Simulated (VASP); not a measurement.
# GePd (Fm-3m) in VASP: notebook

The runs below take GePd through density of states, elastic constants, with PBEsol.

Program: VASP 6.6.1. These are calculated values, not measurements. Logs are shortened: lines on timing, memory, paths and dates and some standing lists are left out, and cuts for length are marked.

## (1) The cell of the first run

It takes space group Fm-3m (No. 225, cubic). The conventional cell has a = 5.130 Å, b = 5.130 Å, c = 5.130 Å, α = 90.00°, β = 90.00°, γ = 90.00°. Within 3.4 Å of Pd (site symmetry m-3m) lie 6 Ge at 2.57 Å. Ge (site symmetry m-3m) has 6 Pd at 2.57 Å within 3.4 Å.

## (2) Density of states, PBEsol

File POSCAR:

```
GePd
1.0
    0.0000000000      2.5650687977      2.5650687977
    2.5650687977      0.0000000000      2.5650687977
    2.5650687977      2.5650687977      0.0000000000
Pd Ge
1 1
Direct
    0.5000000000      0.5000000000      0.5000000000
    0.0000000000      0.0000000000      0.0000000000
```

File INCAR.step1:

```
SYSTEM = GePd
PREC = Accurate
ENCUT = 520
EDIFF = 1E-6
ISMEAR = 0
SIGMA = 0.05
LREAL = .False.
LASPH = .True.
NELM = 80
ALGO = Normal
ISIF = 2
LWAVE = .False.
LCHARG = .True.
LMAXMIX = 4
GGA = PS
NBANDS = 19
```

File KPOINTS.step1:

```
Automatic mesh
0
Gamma
  10 10 10
  0 0 0
```

File INCAR.step2:

```
SYSTEM = GePd
PREC = Accurate
ENCUT = 520
EDIFF = 1E-6
ISMEAR = -5
SIGMA = 0.05
LREAL = .False.
LASPH = .True.
NELM = 80
ALGO = Normal
ISIF = 2
LWAVE = .False.
LCHARG = .False.
LMAXMIX = 4
GGA = PS
LORBIT = 11
NBANDS = 19
NEDOS = 2001
ICHARG = 11
```

File KPOINTS.step2:

```
Automatic mesh
0
Gamma
  15 15 15
  0 0 0
```

Potentials or basis: VASP PAW PBE potentials, release 64 (Pd, Ge_d).

Launch:

```
> cat potpaw_PBE.64/Pd/POTCAR potpaw_PBE.64/Ge_d/POTCAR > POTCAR
> cp INCAR.step1 INCAR
> cp KPOINTS.step1 KPOINTS
> mpirun -np 1 vasp_std > vasp.out
> cp INCAR.step2 INCAR
> cp KPOINTS.step2 KPOINTS
> mpirun -np 1 vasp_std > vasp.out
```

OUTCAR:

```text
SYSTEM = GePd
   PREC = Accurate
   ENCUT = 520
   EDIFF = 1E-6
   ISMEAR = -5
   LREAL = .False.
   LASPH = .True.
   NELM = 80
   ISIF = 2
   GGA = PS
   LORBIT = 11
   ICHARG = 11

 ion  position               nearest neighbor table
   1  0.500  0.500  0.500-   2 2.57   2 2.57   2 2.57   2 2.57   2 2.57   2 2.57
   2  0.000  0.000  0.000-   1 2.57   1 2.57   1 2.57   1 2.57   1 2.57   1 2.57

  LATTYP: Found a face centered cubic cell.
 ALAT       =     5.1301375954

  Lattice vectors:

 A1 = (   0.0000000000,   2.5650687977,   2.5650687977)
 A2 = (   2.5650687977,   0.0000000000,   2.5650687977)
 A3 = (   2.5650687977,   2.5650687977,   0.0000000000)

Analysis of symmetry for initial positions (statically):
=====================================================================
 Subroutine PRICEL returns:
 Original cell was already a primitive cell.

 Routine SETGRP: Setting up the symmetry group for a
 face centered cubic supercell.

 Subroutine GETGRP returns: Found 48 space group operations
 (whereof 48 operations were pure point group operations)
 out of a pool of 48 trial point group operations.

The static configuration has the point symmetry O_h .

Analysis of symmetry for dynamics (positions and initial velocities):
=====================================================================
 Subroutine PRICEL returns:
 Original cell was already a primitive cell.

 Routine SETGRP: Setting up the symmetry group for a
 face centered cubic supercell.

 Subroutine GETGRP returns: Found 48 space group operations
 (whereof 48 operations were pure point group operations)
 out of a pool of 48 trial point group operations.

The dynamic configuration has the point symmetry O_h .

 Subroutine INISYM returns: Found 48 space group operations
 (whereof 48 operations are pure point group operations),
 and found     1 'primitive' translations

----------------------------------------------------------------------------------------

                                     Primitive cell

  volume of cell :      33.7541

  direct lattice vectors                    reciprocal lattice vectors
     0.000000000  2.565068798  2.565068798    -0.194926546  0.194926546  0.194926546
     2.565068798  0.000000000  2.565068798     0.194926546 -0.194926546  0.194926546
     2.565068798  2.565068798  0.000000000     0.194926546  0.194926546 -0.194926546

  length of vectors
     3.627555082  3.627555082  3.627555082     0.337622681  0.337622681  0.337622681
[... 81 lines left out ...]
   ENCUT  =  520.0 eV  38.22 Ry    6.18 a.u.   6.74  6.74  6.74*2*pi/ulx,y,z
   NELM   =     80;   NELMIN=  2; NELMDL=  0     # of ELM steps
   EDIFF  = 0.1E-05   stopping-criterion for ELM
   LREAL  =      F    real-space projection
[... 7 lines left out ...]
   TEBEG  =    0.0;   TEEND  =   0.0 temperature during run
   PSTRESS=    0.0 pullay stress
   NELECT =      24.0000    total number of electrons
   NUPDOWN=      -1.0000    fix difference up-down
   EMIN   =  10.00;   EMAX   =-10.00  energy-range for DOS
   EFERMI =   0.00;   METHOD = LEGACY
   ISMEAR =    -5;   SIGMA  =   0.05  broadening in eV -4-tet -1-fermi 0-gaus
   EFERMI_NEDOS =   21; number of points for ismear=-14 and -15
   IALGO  =     38    algorithm
   IMIX   =      4    mixing-type and parameters
     AMIX     =   0.40;   BMIX     =  1.00
     AMIX_MAG =   1.60;   BMIX_MAG =  1.00
  volume/ion in A,a.u.               =      16.88       113.89
  Fermi-wavevector in a.u.,A,eV,Ry     =   1.461177  2.761225 29.048968  2.135039
  Thomas-Fermi vector in A             =   2.577540
   LORBIT       =     11    0 simple, 1 ext, 2 COOP (PROOUT), +10 PAW based schemes
   GGA     = PS    functional components
   LHFCALC =     F    Hartree Fock is set to
   AEXX    =    0.0000 exact exchange contribution
   IVDW    =     0    specifies the selected vdW correction
   LEPSILON=     F    determine dielectric tensor
   LRPA    =     F    only Hartree local field effects (RPA)
 non-spin polarized calculation
 Fermi weights with tetrahedron method with Bloechl corrections
  energy-cutoff  :      520.00
  volume of cell :       33.75
 maximum number of plane-waves:       928

 number of electron      23.9999988 magnetization

 Free energy of the ion-electron system (eV)
  ---------------------------------------------------
  ext. energy  EPLUGINS =         0.00000000
  ---------------------------------------------------
  free energy    TOTEN  =       -11.15875157 eV

  energy without entropy =      -11.15875157  energy(sigma->0) =      -11.15875157

 E-fermi :   8.1055     XC(G=0): -12.1814

 val. band max:        8.1653381797   @ k =  -0.2000   0.2000   0.0000
 cond. band min:       8.0767271573   @ k =  -0.4667   0.4000   0.1333
 fundamental gap:     -0.0886110224
 Fermi energy:         8.1054575261

 k-point     1 :       0.0000    0.0000    0.0000
  band No.  band energies     occupation
      1     -16.5703      2.00000
      2     -16.5703      2.00000
      3     -16.5397      2.00000
      4     -16.5397      2.00000
      5     -16.5397      2.00000
      6      -3.4705      2.00000
[... 505 lines left out ...]
      6      -2.8233      2.00000
[... 11 lines left out ...]
     18      19.7019      0.00000
     19      20.4181      0.00000

 [... further k-points ...]

------------------------ aborting loop because EDIFF is reached ----------------------------------------

  FORCE on cell =-STRESS in cart. coord.  units (eV):
  Direction    XX          YY          ZZ          XY          YZ          ZX
  --------------------------------------------------------------------------------------
  -------------------------------------------------------------------------------------
  Total        0.0319516      0.0319516      0.0319516      0.0000000     -0.0000000      0.0000000
  in kB        1.5166164      1.5166164      1.5166164      0.0000000     -0.0000000      0.0000000
  external PRESSURE =       1.5166164 kB  Pullay stress =       0.0000000 kB

 VOLUME and BASIS-vectors are now :
 -----------------------------------------------------------------------------
  energy-cutoff  :      520.00
  volume of cell :       33.75
      direct lattice vectors                 reciprocal lattice vectors
     0.000000000  2.565068798  2.565068798    -0.194926546  0.194926546  0.194926546
     2.565068798  0.000000000  2.565068798     0.194926546 -0.194926546  0.194926546
     2.565068798  2.565068798  0.000000000     0.194926546  0.194926546 -0.194926546

 POSITION                                       TOTAL-FORCE (eV/Angst)
 -----------------------------------------------------------------------------------
      2.56507      2.56507      2.56507        -0.000000     -0.000000     -0.000000
      0.00000      0.00000      0.00000         0.000000      0.000000      0.000000
 -----------------------------------------------------------------------------------
    total drift:                                0.000000      0.000000      0.000000

  FREE ENERGIE OF THE ION-ELECTRON SYSTEM (eV)
  ---------------------------------------------------
  free  energy   TOTEN  =       -11.1587515680 eV

  energy  without entropy=      -11.1587515680  energy(sigma->0) =      -11.15875157

 total charge

# of ion       s       p       d       tot
------------------------------------------
    1        0.544   0.424   8.611   9.579
    2        1.175   1.066  10.053  12.295
--------------------------------------------------
tot          1.719   1.490  18.665  21.874
```

OSZICAR.step1:

```text
N       E                     dE             d eps       ncg     rms          rms(c)
DAV:   1     0.165772817098E+03    0.16577E+03   -0.12231E+04  2038   0.305E+03
DAV:   2     0.580141792631E+01   -0.15997E+03   -0.15317E+03  1838   0.566E+02
DAV:   3    -0.110808466653E+02   -0.16882E+02   -0.16677E+02  1908   0.110E+02
DAV:   4    -0.114770736796E+02   -0.39623E+00   -0.39595E+00  2032   0.166E+01
DAV:   5    -0.114851627495E+02   -0.80891E-02   -0.80884E-02  2030   0.267E+00    0.749E+00
DAV:   6    -0.112504640406E+02    0.23470E+00   -0.22749E+00  1953   0.103E+01    0.360E+00
DAV:   7    -0.111739705631E+02    0.76493E-01   -0.30194E-01  2052   0.539E+00    0.228E+00
DAV:   8    -0.111614291529E+02    0.12541E-01   -0.25495E-02  2251   0.155E+00    0.296E-01
DAV:   9    -0.111606228270E+02    0.80633E-03   -0.18952E-03  2333   0.585E-01    0.158E-01
DAV:  10    -0.111604585467E+02    0.16428E-03   -0.63366E-04  2241   0.444E-01    0.336E-02
DAV:  11    -0.111604611540E+02   -0.26073E-05   -0.18309E-05  1949   0.398E-02    0.900E-03
DAV:  12    -0.111604611104E+02    0.43541E-07   -0.11709E-06  1422   0.879E-03
   1 F= -.11160461E+02 E0= -.11160085E+02  d E =-.751485E-03
```

It took 67 s on 1 thread of Intel Xeon Platinum 8375C at 2.90GHz (Ice Lake), shared host; peak memory 0.21 GiB.

Results:

| Item | Value |
| --- | --- |
| Valence electrons inside the program's atomic spheres | Pd 9.58; Ge 12.29 |

Caveat: the PAW data sets were made with another functional, which shifts forces and pressure a little; tetrahedron occupations give inexact forces and stress in metals.

## (3) Elastic constants, PBEsol

File INCAR:

```
SYSTEM = GePd
  ALGO = Normal
  EDIFF = 1E-8
  ENCUT = 600
  GGA = PS
  IBRION = 6
  ISIF = 3
  ISMEAR = 0
  LASPH = .TRUE.
  LCHARG = .TRUE.
  LREAL = .FALSE.
  LWAVE = .FALSE.
  NBANDS = 19
  NELM = 80
  NFREE = 2
  NSW = 1
  POTIM = 0.015
  PREC = Accurate
  SIGMA = 0.05
```

File KPOINTS:

```
k-points
0
G
  10 10 10
  0 0 0
```

POSCAR is that of step 2.

Potentials or basis: VASP PAW PBE potentials, release 64 (Pd, Ge_d).

Launch:

```
> cat potpaw_PBE.64/Pd/POTCAR potpaw_PBE.64/Ge_d/POTCAR > POTCAR
> mpirun -np 1 vasp_std > vasp.out
```

OUTCAR:

```text
SYSTEM = GePd
   EDIFF = 1E-8
   ENCUT = 600
   GGA = PS
   IBRION = 6
   ISIF = 3
   ISMEAR = 0
   LASPH = .TRUE.
   LREAL = .FALSE.
   NELM = 80
   NFREE = 2
   NSW = 1
   POTIM = 0.015
   PREC = Accurate

 ion  position               nearest neighbor table
[... 979 lines left out ...]
   1 f  =    3.646611 THz    22.912333 2PiTHz  121.637851 cm-1    15.081165 meV
             X         Y         Z           dx          dy          dz
      2.565069  2.565069  2.565069     0.000000    0.635932    0.000000
      0.000000  0.000000  0.000000     0.000000   -0.771745    0.000000
[... 21 lines left out ...]
   6 f/i=    0.004327 THz     0.027189 2PiTHz    0.144343 cm-1     0.017896 meV
             X         Y         Z           dx          dy          dz
      2.565069  2.565069  2.565069     0.000000    0.000000    0.771745
      0.000000  0.000000  0.000000     0.000000    0.000000    0.635932

--------------------------------------------------------------------------------------------------------

 ELASTIC MODULI CONTR FROM IONIC RELAXATION (kBar)
 Direction    XX          YY          ZZ          XY          YZ          ZX
 --------------------------------------------------------------------------------
 XX           0.0000      0.0000      0.0000      0.0000      0.0000      0.0000
 YY           0.0000      0.0000      0.0000      0.0000      0.0000      0.0000
 ZZ           0.0000      0.0000      0.0000      0.0000      0.0000      0.0000
 XY           0.0000      0.0000      0.0000      0.0000      0.0000      0.0000
 YZ           0.0000      0.0000      0.0000      0.0000      0.0000      0.0000
 ZX           0.0000      0.0000      0.0000      0.0000      0.0000      0.0000
 --------------------------------------------------------------------------------

 TOTAL ELASTIC MODULI (kBar)
 Direction    XX          YY          ZZ          XY          YZ          ZX
 --------------------------------------------------------------------------------
 XX        2348.0358    763.3004    763.3004      0.0000     -0.0000      0.0000
 YY         763.3004   2348.0358    763.3004     -0.0000      0.0000      0.0000
 ZZ         763.3004    763.3004   2348.0358      0.0000      0.0000     -0.0000
 XY           0.0000     -0.0000      0.0000    -74.0753      0.0000      0.0000
 YZ          -0.0000      0.0000      0.0000      0.0000    -74.0753      0.0000
 ZX           0.0000      0.0000     -0.0000      0.0000      0.0000    -74.0753
 --------------------------------------------------------------------------------
```

OSZICAR:

```text
N       E                     dE             d eps       ncg     rms          rms(c)
DAV:   1     0.168783100399E+03    0.16878E+03   -0.13403E+04  2134   0.333E+03
DAV:   2     0.653318444356E+01   -0.16225E+03   -0.15569E+03  1792   0.592E+02
DAV:   3    -0.110698624084E+02   -0.17603E+02   -0.17350E+02  1934   0.114E+02
DAV:   4    -0.114776355970E+02   -0.40777E+00   -0.40741E+00  2096   0.170E+01
[... 198 lines left out ...]
DAV:   3    -0.111605611105E+02    0.35093E-04   -0.49988E-04  4785   0.183E-01    0.160E-02
DAV:   4    -0.111605610392E+02    0.71337E-07   -0.15128E-05  4295   0.338E-02    0.927E-03
DAV:   5    -0.111605605926E+02    0.44659E-06   -0.20145E-06  5027   0.129E-02    0.286E-03
DAV:   6    -0.111605605684E+02    0.24205E-07   -0.32820E-07  5123   0.450E-03    0.538E-04
DAV:   7    -0.111605605618E+02    0.65897E-08   -0.10022E-08  2618   0.126E-03
  17 F= -.11160561E+02 E0= -.11160184E+02  d E =-.753669E-03
```

Wall time 29 min (1 thread of Intel Xeon Platinum 8375C at 2.90GHz (Ice Lake), shared host); peak memory 0.49 GiB.

Results:

| Item | Value |
| --- | --- |
| Elastic constants C11, C12, C44 | 235, 76, -7 GPa |
| Voigt bulk modulus | 129 GPa |
| Highest phonon frequency at Γ, LO-TO splitting left out | 122 cm⁻¹ |

Phonon frequencies in cm⁻¹ (negative: imaginary):
```csv
q point,frequencies
"(0.000, 0.000, 0.000)",0 0 0 122 122 122
```

Elastic tensor in Voigt notation (GPa, in the Cartesian axes of the cell as first typed):
```
235  76  76   0   0   0
 76 235  76   0   0   0
 76  76 235   0   0   0
  0   0   0  -7   0   0
  0   0   0   0  -7   0
  0   0   0   0   0  -7
```

Clamped-ion elastic tensor (GPa):
```
235  76  76   0   0   0
 76 235  76   0   0   0
 76  76 235   0   0   0
  0   0   0  -7   0   0
  0   0   0   0  -7   0
  0   0   0   0   0  -7
```

Caveat: the elastic tensor has a negative eigenvalue, so either the cell is unstable as it stands or the mesh is too thin; the PAW data sets were made with another functional, which shifts forces and pressure a little.
